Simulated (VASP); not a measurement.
# BaPb3 (Pm-3m) in VASP: a series of runs

One crystal, BaPb3, is run at these levels: PBEsol; tasks: single point.

All numbers are computed with VASP 6.6.1; they aren't measurements. Logs are shortened: lines on timing, memory, paths and dates and some standing lists are left out, and cuts for length are marked.

### Step 1. The crystal as given

Symmetry: Pm-3m, No. 221, cubic system. The conventional cell has a = 5.083 Å, b = 5.083 Å, c = 5.083 Å, α = 90.00°, β = 90.00°, γ = 90.00°. Ba (site symmetry m-3m) has 12 Pb at 3.59 Å as nearest neighbours. Around Pb (site symmetry 4/mmm) lie 4 Ba at 3.59 Å and 8 Pb at 3.59 Å.

The cell comes from a database or a generator and needn't be the stable form of this composition.

### Step 2. Single point, PBEsol

File INCAR:

```
SYSTEM = BaPb3
PREC = Accurate
ENCUT = 520
EDIFF = 1E-6
ISMEAR = 0
SIGMA = 0.05
LREAL = .False.
LASPH = .True.
NELM = 100
ALGO = Normal
ISIF = 2
LWAVE = .False.
LCHARG = .True.
GGA = PS
LELF = .True.
LVHAR = .True.
NBANDS = 34
```

File KPOINTS:

```
Automatic mesh
0
Gamma
  6 6 6
  0 0 0
```

File POSCAR:

```
BaPb3
1.0
    5.0828850869      0.0000000000      0.0000000000
    0.0000000000      5.0828850869      0.0000000000
    0.0000000000      0.0000000000      5.0828850869
Ba Pb
1 3
Direct
    0.0000000000      0.0000000000      0.0000000000
    0.0000000000      0.5000000000      0.5000000000
    0.5000000000      0.5000000000      0.0000000000
    0.5000000000      0.0000000000      0.5000000000
```

Potentials or basis: VASP PAW PBE potentials, release 64 (Ba_sv, Pb_d).

The run is started by

```
$ cat potpaw_PBE.64/Ba_sv/POTCAR potpaw_PBE.64/Pb_d/POTCAR > POTCAR
$ mpirun -np 1 vasp_std > vasp.out
```

OUTCAR:

```text
SYSTEM = BaPb3
   PREC = Accurate
   ENCUT = 520
   EDIFF = 1E-6
   ISMEAR = 0
   LREAL = .False.
   LASPH = .True.
   NELM = 100
   ISIF = 2
   GGA = PS

 ion  position               nearest neighbor table
   1  0.000  0.000  0.000-   2 3.59   3 3.59   4 3.59   2 3.59   4 3.59   2 3.59   3 3.59   2 3.59
                             3 3.59   4 3.59   4 3.59   3 3.59
   2  0.000  0.500  0.500-   1 3.59   3 3.59   4 3.59   1 3.59   3 3.59   1 3.59   4 3.59   1 3.59
                             3 3.59   4 3.59   3 3.59   4 3.59
   3  0.500  0.500  0.000-   1 3.59   2 3.59   4 3.59   2 3.59   4 3.59   1 3.59   4 3.59   4 3.59
                             1 3.59   2 3.59   2 3.59   1 3.59
   4  0.500  0.000  0.500-   1 3.59   2 3.59   3 3.59   1 3.59   3 3.59   2 3.59   3 3.59   3 3.59
                             1 3.59   2 3.59   1 3.59   2 3.59

  LATTYP: Found a simple cubic cell.
 ALAT       =     5.0828850869

  Lattice vectors:

 A1 = (   5.0828850869,   0.0000000000,   0.0000000000)
 A2 = (   0.0000000000,   5.0828850869,   0.0000000000)
 A3 = (   0.0000000000,   0.0000000000,   5.0828850869)

Analysis of symmetry for initial positions (statically):
=====================================================================
 Subroutine PRICEL returns:
 Original cell was already a primitive cell.

 Routine SETGRP: Setting up the symmetry group for a
 simple cubic supercell.

 Subroutine GETGRP returns: Found 48 space group operations
 (whereof 48 operations were pure point group operations)
 out of a pool of 48 trial point group operations.

The static configuration has the point symmetry O_h .

Analysis of symmetry for dynamics (positions and initial velocities):
=====================================================================
 Subroutine PRICEL returns:
 Original cell was already a primitive cell.

 Routine SETGRP: Setting up the symmetry group for a
 simple cubic supercell.

 Subroutine GETGRP returns: Found 48 space group operations
 (whereof 48 operations were pure point group operations)
 out of a pool of 48 trial point group operations.

The dynamic configuration has the point symmetry O_h .

 Subroutine INISYM returns: Found 48 space group operations
 (whereof 48 operations are pure point group operations),
 and found     1 'primitive' translations

----------------------------------------------------------------------------------------

                                     Primitive cell

  volume of cell :     131.3200

  direct lattice vectors                    reciprocal lattice vectors
     5.082885087  0.000000000  0.000000000     0.196738660  0.000000000  0.000000000
     0.000000000  5.082885087  0.000000000     0.000000000  0.196738660  0.000000000
     0.000000000  0.000000000  5.082885087     0.000000000  0.000000000  0.196738660

  length of vectors
     5.082885087  5.082885087  5.082885087     0.196738660  0.196738660  0.196738660

  position of ions in fractional coordinates (direct lattice)
     0.000000000  0.000000000  0.000000000
     0.000000000  0.500000000  0.500000000
     0.500000000  0.500000000  0.000000000
     0.500000000  0.000000000  0.500000000

  ion indices of the primitive-cell ions
   primitive index   ion index
                 1           1
                 2           2
                 3           3
                 4           4

----------------------------------------------------------------------------------------

 KPOINTS: Automatic mesh

Automatic generation of k-mesh.
 Grid dimensions read from file:
 generate k-points for:    6    6    6

 Generating k-lattice:

  Cartesian coordinates                     Fractional coordinates (reciprocal lattice)
     0.032789777  0.000000000  0.000000000     0.166666667  0.000000000  0.000000000
     0.000000000  0.032789777  0.000000000     0.000000000  0.166666667  0.000000000
     0.000000000  0.000000000  0.032789777     0.000000000  0.000000000  0.166666667

  Length of vectors
     0.032789777  0.032789777  0.032789777

  Shift w.r.t. Gamma in fractional coordinates (k-lattice)
     0.000000000  0.000000000  0.000000000

 Subroutine IBZKPT returns following result:
 ===========================================

 Found     20 irreducible k-points:

 Following reciprocal coordinates:
            Coordinates               Weight
  0.000000  0.000000  0.000000      1.000000
  0.166667  0.000000  0.000000      6.000000
  0.333333  0.000000  0.000000      6.000000
  0.500000  0.000000  0.000000      3.000000
  0.166667  0.166667  0.000000     12.000000
  0.333333  0.166667  0.000000     24.000000
[... 12 lines left out ...]
  0.500000  0.500000  0.333333      6.000000
  0.500000  0.500000  0.500000      1.000000
   k-points           NKPTS =     20   k-points in BZ     NKDIM =     20   number of bands    NBANDS=     34
   number of dos      NEDOS =    301   number of ions     NIONS =      4
   total plane-waves  NPLWV =  64000
   dimension x,y,z NGX =    40 NGY =   40 NGZ =   40
   dimension x,y,z NGXF=    80 NGYF=   80 NGZF=   80
   ions per type =               1   3
   NGX,Y,Z   is equivalent  to a cutoff of  13.08, 13.08, 13.08 a.u.
   NGXF,Y,Z  is equivalent  to a cutoff of  26.17, 26.17, 26.17 a.u.
 SYSTEM =  BaPb3
   PREC   = accura    normal or accurate (medium, high low for compatibility)
   ISTART =      0    job   : 0-new  1-cont  2-samecut
   ICHARG =      2    charge: 1-file 2-atom 10-const
   ISPIN  =      1    spin polarized calculation?
   LNONCOLLINEAR =      F non collinear calculations
   LSORBIT =      F    spin-orbit coupling
   LASPH  =      T    aspherical Exc in radial PAW
   ENCUT  =  520.0 eV  38.22 Ry    6.18 a.u.   9.45  9.45  9.45*2*pi/ulx,y,z
   NELM   =    100;   NELMIN=  2; NELMDL= -5     # of ELM steps
   EDIFF  = 0.1E-05   stopping-criterion for ELM
   LREAL  =      F    real-space projection
   EDIFFG = 0.1E-04   stopping-criterion for IOM
   NSW    =      0    number of steps for IOM
   IBRION =     -1    ionic relax: 0-MD 1-quasi-New 2-CG
   NFREE  =      0    steps in history (QN), initial steepest desc. (CG)
   ISIF   =      2    stress and relaxation
   ISYM   =      2    0-nonsym 1-usesym 2-fastsym
   POTIM  = 0.5000    time-step for ionic-motion
   TEBEG  =    0.0;   TEEND  =   0.0 temperature during run
   PSTRESS=    0.0 pullay stress
   NELECT =      52.0000    total number of electrons
   NUPDOWN=      -1.0000    fix difference up-down
   EMIN   =  10.00;   EMAX   =-10.00  energy-range for DOS
   EFERMI =   0.00;   METHOD = LEGACY
   ISMEAR =     0;   SIGMA  =   0.05  broadening in eV -4-tet -1-fermi 0-gaus
   EFERMI_NEDOS =   21; number of points for ismear=-14 and -15
   IALGO  =     38    algorithm
   IMIX   =      4    mixing-type and parameters
     AMIX     =   0.40;   BMIX     =  1.00
     AMIX_MAG =   1.60;   BMIX_MAG =  1.00
  volume/ion in A,a.u.               =      32.83       221.55
  Fermi-wavevector in a.u.,A,eV,Ry     =   1.202169  2.271771 19.663292  1.445211
  Thomas-Fermi vector in A             =   2.337958
   LORBIT       =      0    0 simple, 1 ext, 2 COOP (PROOUT), +10 PAW based schemes
   GGA     = PS    functional components
   LHFCALC =     F    Hartree Fock is set to
   AEXX    =    0.0000 exact exchange contribution
   IVDW    =     0    specifies the selected vdW correction
   LEPSILON=     F    determine dielectric tensor
   LRPA    =     F    only Hartree local field effects (RPA)
 non-spin polarized calculation
 Gauss-broadening in eV      SIGMA  =   0.05
  energy-cutoff  :      520.00
  volume of cell :      131.32
 maximum number of plane-waves:      3575
 NGX is ok and might be reduce to    40
   NGX = 19   NGY = 19   NGZ = 19

 number of electron      52.0000010 magnetization

 Free energy of the ion-electron system (eV)
  ---------------------------------------------------
  ext. energy  EPLUGINS =         0.00000000
  ---------------------------------------------------
  free energy    TOTEN  =       -15.69901495 eV

  energy without entropy =      -15.69853415  energy(sigma->0) =      -15.69877455

 E-fermi :   5.5477     XC(G=0):  -9.9545

 val. band max:        5.5268666838   @ k =   0.5000   0.0000   0.0000
 cond. band min:       5.7723159398   @ k =   0.5000   0.1667   0.0000
 fundamental gap:      0.2454492560
 Fermi energy:         5.5476759375

 k-point     1 :       0.0000    0.0000    0.0000
  band No.  band energies     occupation
      1     -22.0210      2.00000
      2     -11.2244      2.00000
      3     -11.2244      2.00000
      4     -11.2244      2.00000
      5     -11.2033      2.00000
      6     -11.1114      2.00000
[... 26 lines left out ...]
     33       8.5235      0.00000
     34       8.6482      0.00000

 k-point     2 :       0.1667    0.0000    0.0000
  band No.  band energies     occupation
      1     -22.0197      2.00000
      2     -11.2208      2.00000
      3     -11.2060      2.00000
      4     -11.2060      2.00000
      5     -11.1934      2.00000
      6     -11.1100      2.00000
[... 26 lines left out ...]
     33       9.5619      0.00000
     34       9.5840      0.00000

 k-point     3 :       0.3333    0.0000    0.0000
  band No.  band energies     occupation
      1     -22.0172      2.00000
      2     -11.2131      2.00000
      3     -11.1703      2.00000
      4     -11.1574      2.00000
      5     -11.1574      2.00000
      6     -11.1051      2.00000
[... 26 lines left out ...]
     33       9.0145      0.00000
     34      10.7106      0.00000
[... 556 lines left out ...]
 k-point    19 :       0.5000    0.5000    0.3333
  band No.  band energies     occupation
      1     -22.0109      2.00000
      2     -11.1448      2.00000
      3     -11.1433      2.00000
      4     -11.1433      2.00000
      5     -11.1412      2.00000
      6     -11.1217      2.00000
[... 26 lines left out ...]
     33      10.1969      0.00000
     34      10.8024      0.00000

 k-point    20 :       0.5000    0.5000    0.5000
  band No.  band energies     occupation
      1     -22.0104      2.00000
      2     -11.1496      2.00000
      3     -11.1496      2.00000
      4     -11.1496      2.00000
      5     -11.1432      2.00000
      6     -11.1273      2.00000
[... 26 lines left out ...]
     33      10.5967      0.00000
     34      10.5968      0.00000

------------------------ aborting loop because EDIFF is reached ----------------------------------------

  FORCE on cell =-STRESS in cart. coord.  units (eV):
  Direction    XX          YY          ZZ          XY          YZ          ZX
  --------------------------------------------------------------------------------------
  -------------------------------------------------------------------------------------
  Total       -0.7814681     -0.7814681     -0.7814681      0.0000000     -0.0000000      0.0000000
  in kB       -9.5343471     -9.5343471     -9.5343471      0.0000000     -0.0000000      0.0000000
  external PRESSURE =      -9.5343471 kB  Pullay stress =       0.0000000 kB

 VOLUME and BASIS-vectors are now :
 -----------------------------------------------------------------------------
  energy-cutoff  :      520.00
  volume of cell :      131.32
      direct lattice vectors                 reciprocal lattice vectors
     5.082885087  0.000000000  0.000000000     0.196738660  0.000000000  0.000000000
     0.000000000  5.082885087  0.000000000     0.000000000  0.196738660  0.000000000
     0.000000000  0.000000000  5.082885087     0.000000000  0.000000000  0.196738660

 POSITION                                       TOTAL-FORCE (eV/Angst)
 -----------------------------------------------------------------------------------
      0.00000      0.00000      0.00000         0.000000      0.000000      0.000000
      0.00000      2.54144      2.54144         0.000000      0.000000      0.000000
      2.54144      2.54144      0.00000         0.000000      0.000000      0.000000
      2.54144      0.00000      2.54144         0.000000      0.000000      0.000000
 -----------------------------------------------------------------------------------
    total drift:                               -0.000000     -0.000000     -0.000000

  FREE ENERGIE OF THE ION-ELECTRON SYSTEM (eV)
  ---------------------------------------------------
  free  energy   TOTEN  =       -15.6990149529 eV

  energy  without entropy=      -15.6985341495  energy(sigma->0) =      -15.69877455
```

It took 35 s on 1 thread of Intel Xeon 6975P-C (Granite Rapids), shared host; peak memory 0.28 GiB.

Results:

```yaml
Free_energy: -15.6990 eV
Pressure: -1.0 GPa
Band_gap_on_the_k_mesh: none (metal or under the smearing width)
```

Levels at points of the mesh, in eV from the Fermi level:
```csv
k point,band 22,band 23,band 24,band 25,band 26,band 27,band 28,band 29,band 30,band 31
"(0.00, 0.00, 0.00)",-6.82,-1.78,-1.78,-1.78,1.84,1.84,1.84,2.43,2.43,2.98
"(0.50, 0.00, 0.00)",-6.63,-1.74,-1.74,-0.93,-0.02,0.68,0.68,1.09,3.07,3.07
"(0.50, 0.50, 0.00)",-7.90,-3.13,-0.93,-0.58,-0.58,0.56,0.84,0.84,3.05,3.52
"(0.50, 0.50, 0.50)",-8.08,-3.70,-1.86,-1.86,-1.86,3.39,4.29,4.29,4.43,4.43
```

Caveat: the PAW data sets were made with another functional, which shifts forces and pressure a little. Spin-orbit coupling is left out, which matters for the levels of Ba, Pb.

(Part 1 of 2 ends here.)
